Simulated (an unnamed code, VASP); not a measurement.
## Cross-check of SbRh (rocksalt type (invented)) between VASP and the unnamed code

Aim: how closely do two programs agree when they are given the same cell, functional and k mesh? The cell is generated by rule, not measured, and may not be a known phase. The cell is taken from a series of runs on this material, whose earlier steps may have relaxed, scaled, displaced or heated it; both programs get it as it stands.

Main program and level: unnamed code; plane waves, with VASP 6.6.1 beside it; LDA.

## Step 1: Set-up

It takes space group Fm-3m (No. 225, cubic). The conventional cell has a = 5.740 Å, b = 5.740 Å, c = 5.740 Å, α = 90.00°, β = 90.00°, γ = 90.00°. Nearest to Rh lie 6 Sb at 2.87 Å. Nearest to Sb lie 6 Rh at 2.87 Å. Farther neighbours are not listed.

## Step 2: VASP: relaxation of cell and atoms, LDA

The relaxed volume is the usual yardstick between codes: in a stiff, nearly cubic crystal its relative difference is about their pressure difference at one cell divided by the bulk modulus.

Lines of VASP's logs that name or quote its potential files are left out.

INCAR reads:

```
SYSTEM = SbRh
ALGO = Normal ; EDIFF = 1E-6
EDIFFG = -0.05 ; ENCUT = 600
GGA = CA ; IBRION = 2
ISIF = 3 ; ISMEAR = 0
LASPH = .TRUE. ; LCHARG = .FALSE.
LREAL = .FALSE. ; LWAVE = .FALSE.
NELM = 80 ; NSW = 100
PREC = Accurate ; SIGMA = 0.1
```

POSCAR reads:

```
SbRh
1.0
    0.0000000000      2.8700000000      2.8700000000
    2.8700000000      0.0000000000      2.8700000000
    2.8700000000      2.8700000000      0.0000000000
Rh Sb
1 1
Direct
    0.0000000000      0.0000000000      0.0000000000
    0.5000000000      0.5000000000      0.5000000000
```

KPOINTS reads:

```
k-points
0
G
  6 6 6
  0 0 0
```

The projector-augmented-wave data sets are Rh_pv and Sb (LDA family, release 64).

Launch:

```
mpirun -np 1 vasp_std > vasp.out
```

Numbers of over 12 decimals in the logs are rounded to 6 here.

What it wrote:

```text
[banner, memory and clock lines left out]
POSCAR found type information on POSCAR RhSb
 POSCAR found :  2 types and       2 ions
 LDA part: xc-table for (Slater(with rela. corr.)+CA(PZ))
 , standard interpolation
 POSCAR, INCAR and KPOINTS ok, starting setup
 FFT: planning ... GRIDC
 FFT: planning ... GRID_SOFT
 FFT: planning ... GRID
 WAVECAR not read
 entering main loop
N       E                     dE             d eps       ncg     rms          rms(c)
DAV:   1     0.125702299459E+03    0.12570E+03   -0.12077E+04   528   0.147E+03
DAV:   2    -0.977309533304E+01   -0.13548E+03   -0.13251E+03   532   0.319E+02
DAV:   3    -0.130354493899E+02   -0.32624E+01   -0.32358E+01   550   0.563E+01
DAV:   4    -0.130760342644E+02   -0.40585E-01   -0.40570E-01   520   0.670E+00
DAV:   5    -0.130772866257E+02   -0.12524E-02   -0.12523E-02   532   0.119E+00    0.447E+00
DAV:   6    -0.129768230446E+02    0.10046E+00   -0.21848E-01   490   0.486E+00    0.211E+00
DAV:   7    -0.129558436363E+02    0.20979E-01   -0.84473E-02   472   0.268E+00    0.158E+00
DAV:   8    -0.129413015745E+02    0.14542E-01   -0.61594E-02   490   0.260E+00    0.258E-01
DAV:   9    -0.129409730985E+02    0.32848E-03   -0.13293E-03   484   0.341E-01    0.711E-02
DAV:  10    -0.129409516554E+02    0.21443E-04   -0.62826E-05   526   0.855E-02    0.145E-02
DAV:  11    -0.129409517517E+02   -0.96299E-07   -0.36627E-06   510   0.203E-02
   1 F= -.12940952E+02 E0= -.12935953E+02  d E =-.129410E+02
[...]
2 F= -.12517901E+02 E0= -.12514811E+02  d E =0.423051E+00
[...]
3 F= -.13712218E+02 E0= -.13708639E+02  d E =-.771266E+00
[...]
4 F= -.13714387E+02 E0= -.13710886E+02  d E =-.773435E+00
       N       E                     dE             d eps       ncg     rms          rms(c)
DAV:   1    -0.137251681126E+02   -0.10781E-01   -0.14107E-01   448   0.496E+00    0.792E-01
DAV:   2    -0.137182894797E+02    0.68786E-02   -0.77854E-02   448   0.329E+00    0.407E-01
DAV:   3    -0.137147286525E+02    0.35608E-02   -0.99704E-03   448   0.122E+00    0.817E-02
DAV:   4    -0.137146030597E+02    0.12559E-03   -0.67956E-04   454   0.178E-01    0.286E-02
DAV:   5    -0.137146012254E+02    0.18343E-05   -0.18996E-05   504   0.447E-02    0.252E-02
DAV:   6    -0.137146025945E+02   -0.13691E-05   -0.40413E-06   478   0.182E-02    0.233E-03
DAV:   7    -0.137146025493E+02    0.45154E-07   -0.29961E-07   224   0.615E-03
   5 F= -.13714603E+02 E0= -.13711148E+02  d E =-.773651E+00
[... lines that VASP prints between these steps are left out, but for these:]
 ZBRENT: interpolating
 ZBRENT: interpolating
 reached required accuracy - stopping structural energy minimisation
```

OUTCAR, selected parts (step 2):

```text
 ion  position               nearest neighbor table
   1  0.000  0.000  0.000-   2 2.87   2 2.87   2 2.87   2 2.87   2 2.87   2 2.87
   2  0.500  0.500  0.500-   1 2.87   1 2.87   1 2.87   1 2.87   1 2.87   1 2.87

----------------------------------------------------------------------------------------

  volume of cell :      47.2798

  direct lattice vectors                    reciprocal lattice vectors
     0.000000000  2.870000000  2.870000000    -0.174216028  0.174216028  0.174216028
     2.870000000  0.000000000  2.870000000     0.174216028 -0.174216028  0.174216028
     2.870000000  2.870000000  0.000000000     0.174216028  0.174216028 -0.174216028

 Following reciprocal coordinates:
            Coordinates               Weight
  0.000000  0.000000  0.000000      1.000000
  0.166667  0.000000  0.000000      8.000000
  0.333333  0.000000  0.000000      8.000000
  0.500000  0.000000  0.000000      4.000000
  0.166667  0.166667  0.000000      6.000000
  0.333333  0.166667  0.000000     24.000000
  0.500000  0.166667  0.000000     24.000000
 -0.333333  0.166667  0.000000     24.000000
 -0.166667  0.166667  0.000000     12.000000
  0.333333  0.333333  0.000000      6.000000
  0.500000  0.333333  0.000000     24.000000
 -0.333333  0.333333  0.000000     12.000000
  0.500000  0.500000  0.000000      3.000000
  0.500000  0.333333  0.166667     24.000000
 -0.333333  0.333333  0.166667     24.000000
 -0.333333  0.500000  0.166667     12.000000
   k-points           NKPTS =     16   k-points in BZ     NKDIM =     16   number of bands    NBANDS=     14
   number of dos      NEDOS =    301   number of ions     NIONS =      2
   total plane-waves  NPLWV =  32768
   dimension x,y,z NGX =    32 NGY =   32 NGZ =   32
   dimension x,y,z NGXF=    64 NGYF=   64 NGZF=   64
   ions per type =               1   1
   NGX,Y,Z   is equivalent  to a cutoff of  13.11, 13.11, 13.11 a.u.
   NGXF,Y,Z  is equivalent  to a cutoff of  26.21, 26.21, 26.21 a.u.
 SYSTEM =  SbRh
[...]
band No.  band energies     occupation
      1     -35.4611      2.00000
      2     -35.4448      2.00000
      3     -35.4448      2.00000
      4      -0.3752      2.00000
      5       5.2879      2.00000
      6       6.4448      2.00000
      7       6.4448      2.00000
      8       8.4344      2.00000
      9       8.4344      2.00000
     10       9.6556      2.00000
     11      14.7398      0.00000
     12      14.7398      0.00000
     13      15.9242      0.00000
     14      18.1112      0.00000

 k-point     4 :       0.5000    0.0000    0.0000
  band No.  band energies     occupation
      1     -35.4662      2.00000
      2     -35.4445      2.00000
      3     -35.4445      2.00000
      4       0.7199      2.00000
      5       3.7381      2.00000
      6       6.1053      2.00000
      7       6.1053      2.00000
      8       8.6693      2.00000
      9       8.6693      2.00000
     10       9.4592      2.00000
     11      15.1339      0.00000
     12      15.7987      0.00000
     13      15.7987      0.00000
     14      16.8667      0.00000

 k-point     5 :       0.1667    0.1667    0.0000
  band No.  band energies     occupation
      1     -35.4486      2.00000
      2     -35.4474      2.00000
      3     -35.4474      2.00000
      4      -1.4630      2.00000
      5       6.6157      2.00000
      6       7.5523      2.00000
      7       7.7602      2.00000
      8       7.7602      2.00000
      9       8.0474      2.00000
     10      11.9572      0.00000
     11      11.9572      0.00000
     12      12.3757      0.00000
     13      18.2158      0.00000
     14      18.3062      0.00000

 k-point     6 :       0.3333    0.1667    0.0000
  band No.  band energies     occupation
      1     -35.4572      2.00000
      2     -35.4481      2.00000
      3     -35.4469      2.00000
      4      -0.5712      2.00000
      5       5.6063      2.00000
      6       6.7633      2.00000
      7       7.1046      2.00000
      8       8.0887      2.00000
      9       8.4838      2.00000
     10      10.1823      1.92593
     11      12.2772      0.00000
     12      13.6937      0.00000
     13      16.4257      0.00000
     14      17.9967      0.00000

------------------------ aborting loop because EDIFF is reached ----------------------------------------

  FORCE on cell =-STRESS in cart. coord.  units (eV):
  Direction    XX          YY          ZZ          XY          YZ          ZX
  --------------------------------------------------------------------------------------
  augment    88.31176    88.31176    88.31176    -0.00001    -0.00001    -0.00001
  -------------------------------------------------------------------------------------
  Total        0.0386361      0.0386361      0.0386361     -0.0000000     -0.0000000      0.0000000
  in kB        1.6524383      1.6524383      1.6524383     -0.0000000     -0.0000000      0.0000000
  external PRESSURE =       1.6524383 kB  Pullay stress =       0.0000000 kB

 VOLUME and BASIS-vectors are now :
 -----------------------------------------------------------------------------
  energy-cutoff  :      600.00
  volume of cell :       37.46
      direct lattice vectors                 reciprocal lattice vectors
     0.000000000  2.655722915  2.655722915    -0.188272653  0.188272653  0.188272653
     2.655722915 -0.000000000  2.655722915     0.188272653 -0.188272653  0.188272653
     2.655722915  2.655722915 -0.000000000     0.188272653  0.188272653 -0.188272653

 POSITION                                       TOTAL-FORCE (eV/Angst)
 -----------------------------------------------------------------------------------
      0.00000      0.00000      0.00000         0.000000     -0.000000     -0.000000
      2.65572      2.65572      2.65572        -0.000000      0.000000      0.000000
 -----------------------------------------------------------------------------------
    total drift:                                0.000000     -0.000000     -0.000000

  FREE ENERGIE OF THE ION-ELECTRON SYSTEM (eV)
  ---------------------------------------------------
  free  energy   TOTEN  =       -13.7146025493 eV

  energy  without entropy=      -13.7076939489  energy(sigma->0) =      -13.71114825

 reached required accuracy - stopping structural energy minimisation

[... 10 further parts left out ...]
```

CONTCAR:

```
SbRh
   1.00000000000000
     0.0000000000000000    2.6557229151357693    2.6557229151357693
     2.6557229151357693   -0.0000000000000000    2.6557229151357693
     2.6557229151357693    2.6557229151357693   -0.0000000000000000
  Rh              Sb
     1     1
Direct
     0.0000000000000000    0.0000000000000000    0.0000000000000000
     0.5000000000000000    0.5000000000000000    0.5000000000000000
```

## Step 3: unnamed code: relaxation of cell and atoms, LDA

The unnamed code runs on its default PAW (the set named soft_2) files.

The same cell, functional (in two slightly different forms), mesh and smearing now go to the unnamed code, which takes its cutoff from its data sets.

input.yaml reads:

```yaml
crystal:
  lattice:
    - [0.0, 2.87, 2.87]
    - [2.87, 0.0, 2.87]
    - [2.87, 2.87, 0.0]
  atoms:
    - { symbol: Rh, position: [0.0, 0.0, 0.0] }
    - { symbol: Sb, position: [0.5, 0.5, 0.5] }
kpoints:
  mp_grid: { grid: [6, 6, 6] }
hamiltonian:
  xc: lda
scf:
  occupations: { method: gaussian, width: 0.1 }
output:
  forces: true
  stress: true
  eigenvalues: true
relax:
  adjacent_minimum: "off"
  f_tol: 0.05
  max_steps: 80
  cell: { stress_tol: 0.5 }
```

Launch:

```
dft run input.yaml --threads 2 --pin off --max-ram 5120MiB --backend cpu --events-out ev --progress --plain --runs-dir out
```

What it wrote:

```text
The last accepted step is kept in <dir> (removed where the run ends without a failure and the disk answers)
Engine: dft, aarch64-unknown-linux-gnu
Pseudopotentials: kind: paw
Pseudopotential: Rh, paw, valence charge 17, recommended cutoff 420 eV (normal), Rh.paw
Pseudopotential: Sb, paw, valence charge 15, recommended cutoff 420 eV (normal), Sb.paw
Functional definition: SPW92
  exchange = slater_x
  correlation = pw_c
Crystal: 2 atoms, lattice volume = 47.280 Å³
Basis set: ecut = 420 eV, 941 PW (Γ)
Bands: 20, of which v1, the nominal top of the filled ones, is band 16 counted from 1 (15 counted from 0)
Symmetry: 48 space group operations
Space group: Fm-3m (ITA 225), of the structure as read, at distance tolerance 3.6e-5 Å
k-points: 16 of 216
Non-local potential: Rh, projectors of the file, l = 0: 3, l = 1: 2, l = 2: 2, l = 3: 1
Non-local potential: Sb, projectors of the file, l = 0: 2, l = 1: 2, l = 2: 2, l = 3: 2
PAW form: soft (Blöchl's): semilocal exchange-correlation on the pseudo side does not see the compensation charge
PAW frozen core: Rh, regenerated for the run's functional, and the local potential with it (the file was generated under x = pbe(κ = 0.804, μ = 0.219515), c = pbe(β = 0.066725))
PAW frozen core: Sb, regenerated for the run's functional, and the local potential with it (the file was generated under x = pbe(κ = 0.804, μ = 0.219515), c = pbe(β = 0.066725))
PAW one-centre angular grid: Rh, 590 points (default); XC on 64 Gauss nodes
PAW one-centre angular grid: Sb, 590 points (default); XC on 64 Gauss nodes
Initial density: superposition of atomic densities (neutral atoms: chi_scale 0, normalization atom), corrected by the library's trained network
Initial wavefunctions: pseudopotential atomic-orbital guess
Functional: x = slater, c = lda
SCF iter   1: F=—  HF=-12613.872689 eV  |F-HF|=—  |Δ(HF+E_count)|=         —  Δρ=8.56e-3  dr2=3.06e-2  ethr=1.77e-3  ⟨swp⟩=5.4  Hψ=1459  notcnv=0
preconditioner: auto → Kerker (q_TF=auto, 2.556 Å⁻¹)  [metal: Δε(μ)=0.083 eV  Ē_g=6.927 eV  σ=0.100 eV  W_gap=0.40  n_scr=14 (ndim 8)  ℏωp=20.2 eV  f_vac=0.000  D(μ)=2.07/eV (n_scr^D=14)]
SCF iter   2: F=—  HF=-12613.867844 eV  |F-HF|=—  |Δ(HF+E_count)|=   4.85e-3  Δρ=4.25e-3  dr2=7.64e-3  ethr=9.55e-5  ⟨swp⟩=1.6  Hψ=475  notcnv=0
SCF iter   3: F=—  HF=-12613.866338 eV  |F-HF|=—  |Δ(HF+E_count)|=   1.51e-3  Δρ=6.22e-4  dr2=1.90e-4  ethr=2.39e-5  ⟨swp⟩=1.8  Hψ=375  notcnv=0
SCF iter   4: F=—  HF=-12613.866292 eV  |F-HF|=—  |Δ(HF+E_count)|=   4.56e-5  Δρ=1.50e-4  dr2=1.99e-5  ethr=5.94e-7  ⟨swp⟩=2.1  Hψ=426  notcnv=0
SCF iter   5: F=—  HF=-12613.866286 eV  |F-HF|=—  |Δ(HF+E_count)|=   5.97e-6  Δρ=4.00e-5  dr2=1.25e-6  ethr=6.23e-8  ⟨swp⟩=2.2  Hψ=432  notcnv=0
SCF iter   6: F=-12613.866286 eV  HF=-12613.866286 eV  |F-HF|=2.02e-9  |Δ(HF+E_count)|=   3.71e-7  Δρ=9.55e-6  dr2=5.81e-8  ethr=3.13e-10  ⟨swp⟩=6.7  Hψ=1471  notcnv=0
SCF 1 converged in 6 iterations: F = -12613.866286 eV  dr2 = 5.81e-8
  greatest PAW one-centre occupation: 1.000 electrons in one spin orbital (limit 2), on the Rh atom at site 0 (counted from 0), in its partial waves of l = 0
relax step   1: F+E_penalty+E_count = -12613.86628600 eV  Δ(F+E_penalty+E_count) = +0.000e0 eV  max|allowed force component| = 3.418e-29 eV/Å  Δτ_max = 0.0000 Å  P = -20.054 GPa  Ω = 47.280 Å³  (6 SCF iters, dr2 threshold 1.00e-7 eV, accepted)
[...]
relax step   3: F+E_penalty+E_count = -12614.58700275 eV  Δ(F+E_penalty+E_count) = -5.463e-2 eV  max|allowed force component| = 2.577e-29 eV/Å  Δτ_max = 0.0000 Å  P = +10.091 GPa  Ω = 35.392 Å³  energy of the carried Pulay correction = +3.827e-3 eV  (6 SCF iters, dr2 threshold 2.00e-7 eV, accepted)
[...]
relax step   4: F+E_penalty+E_count = -12614.64607358 eV  Δ(F+E_penalty+E_count) = -5.907e-2 eV  max|allowed force component| = 1.246e-28 eV/Å  Δτ_max = 0.0000 Å  P = -1.433 GPa  Ω = 37.817 Å³  energy of the carried Pulay correction = +2.959e-3 eV  (6 SCF iters, dr2 threshold 2.00e-7 eV, accepted)
[...]
relax step   5: F+E_penalty+E_count = -12614.64781115 eV  Δ(F+E_penalty+E_count) = -1.738e-3 eV  max|allowed force component| = 2.315e-29 eV/Å  Δτ_max = 0.0000 Å  P = -0.008 GPa  Ω = 37.462 Å³  energy of the carried Pulay correction = +3.083e-3 eV  (6 SCF iters, dr2 threshold 2.00e-7 eV, accepted)
[...]
relax step   6: F+E_penalty+E_count = -12614.64481464 eV  Δ(F+E_penalty+E_count) = +2.997e-3 eV  max|allowed force component| = 3.116e-29 eV/Å  Δτ_max = 0.0000 Å  P = -0.019 GPa  Ω = 37.462 Å³  stress off target by 1.87e-2 GPa  SCF on the basis re-selected at this cell (its energy is not comparable with the rows above)  (6 SCF iters)
basis re-selected at this cell: Δ(F+E_penalty+E_count) = +2.997e-3 eV, ΔP = -0.010 GPa vs the last step (what re-selecting the basis moved, of the pressure what is left beyond the Pulay correction that the steps carried, after the strain that the cell walked since its last selection, with what the two solves' SCF thresholds leave and, on support functions, any second-order correction that the steps lacked; it is no measure of the basis error at this ecutwfc). The dense FFT grid was sized anew with the basis: this SCF ran on 27×27×27 points, the steps before it on 30×30×30, so part of this shift can come from that change (see relax.cell in the input reference). [rest of the remark cut]
SCF converged after 6 iterations
Free energy (F): -12614.644815 eV
Harris-Foulkes:  -12614.644815 eV  (|F-HF|=1.27e-11)
Internal energy: -12614.638008 eV  (E = F + TS)
E sigma→0 (E₀):  -12614.641412 eV
Entropy (-TS):   -0.006806 eV (-3.403 meV/atom)
Fermi energy:    16.206030 eV
--- Per-component energies (eV) ---
  E_band       = -255.585086
  E_kinetic    = 788.297630
  E_local      = -3246.405576  (includes V_loc(G=0)·N_el)
  E_nonlocal   = 733.177228
  E_hartree    = 1311.846646
  E_xc         = -359.892298
  E_vxc        = -377.441566  (∫ρ·V_xc dr)
  E_paw        = -7895.053205  (= ΣΔE_a)
  E_vpaw       = -776.906843  (= ΣTr[D̂ρ^β])
  E_aug_tail   = 0.000763  (compensation charges beyond the density's cutoff)
  E_ewald      = -3947.790503
  E_core_change = 1.181306  (= ΣΔE_core)
  E_smearing   = -0.006806  (= −TS)
  E_closure    = -0.000000  (closes the sum)
  Σ components = -12614.644815   (vs F -12614.644815, Δ=0.00e0)
--- Forces (eV/Å), atoms counted from 1 ---
  atom   1  Rh     0.00000000    -0.00000000     0.00000000
  atom   2  Sb     0.00000000     0.00000000    -0.00000000
  max |Σ_I F_I| component: 5.97e-29 eV/Å
--- Stress (GPa, compression-positive) ---
       -0.018686       0.000000       0.000000
        0.000000      -0.018686       0.000000
        0.000000       0.000000      -0.018686
  P = ⅓ Tr σ = -0.0187 GPa (-0.187 kbar)
--- Band table (eV; the first three rows and the last of 16) ---
  k-point 0: bands = [... 12 lower, 13.7296, 13.8631, 13.8631, 18.1021, 18.1021, 18.1021, 23.8682, 24.3452]
  k-point 1: bands = [... 12 lower, 13.2225, 13.9371, 13.9371, 16.6600, 19.0287, 19.0287, 23.6818, 25.5749]
  k-point 2: bands = [... 12 lower, 12.3599, 14.3486, 14.3486, 15.5549, 20.6440, 20.6440, 21.8888, 24.2143]
  k-point 15: bands = [... 12 lower, 12.4068, 14.9653, 15.1930, 15.3362, 15.6842, 16.1888, 22.4653, 24.8208]
--- Relaxed structure (5 steps of the walk, 5 accepted, 1 SCFs on fresh bases) ---
  F+E_penalty+E_count = -12614.64481464 eV   max|allowed force component| = 3.116e-29 eV/Å   (the final SCF, on the basis selected at the relaxed cell)
  cell:  # Å, volume = 37.4618 Å³
    - [0, 2.655744, 2.655744]
    - [2.655744, 0, 2.655744]
    - [2.655744, 2.655744, 0]
  atoms:
    - { symbol: Rh, position: [0, 0, 0] }
    - { symbol: Sb, position: [0.5, 0.5, 0.5] }
```

Wall time 3.6 s (2 threads of Arm Neoverse V1, shared host).

## Step 4: Differences

Known differences besides the potentials themselves: the two LDA forms differ slightly; the data sets hold 32 valence electrons in the unnamed code (on its default PAW (the set named soft_2) files) and 20 in VASP; the cutoff is 420 eV in the unnamed code and 600 eV in VASP; VASP's log shows a relativistic correction to its local exchange, the unnamed code's none; the unnamed code adds a Pulay correction to the stress that steers its cell, VASP none. Total energies have different zeros and are not compared.

Compared:

```tsv
quantity	unnamed code	VASP	difference
volume (Å³)	37.46	37.46	+0.00 %
edge a after relaxation, in the typed setting (Å)	3.756	3.756	+0.00 %
```

## Step 5: Results

* difference in volume (relaxation of cell and atoms, LDA): 0.0023 %

The difference in volume is 0.0023 % (relaxation of cell and atoms, LDA), within the 1.2 % picked in this series as the mark of a large difference, as far as the stopping tolerances let one tell. The data sets hold unlike numbers of valence electrons (32 in the unnamed code and 20 in VASP), so part of the differences may come from the potentials. How closely two codes agree says nothing of how well the functional describes the real material.

[Lines on the potential files, build, host, timing and source positions are cut from VASP's logs without a mark.]

[Logs are printed without paths, hosts, clocks, repeated set-up lines and the standing remarks that a program may print on its own settings, such as how far it seeks lower states.]

[Hosts, paths, dates, database ids (printed as entryN), source tags and the programs' standing remarks are cut or masked in the printed files.]

[VASP runs that did not converge can be left out without a line of their own.]
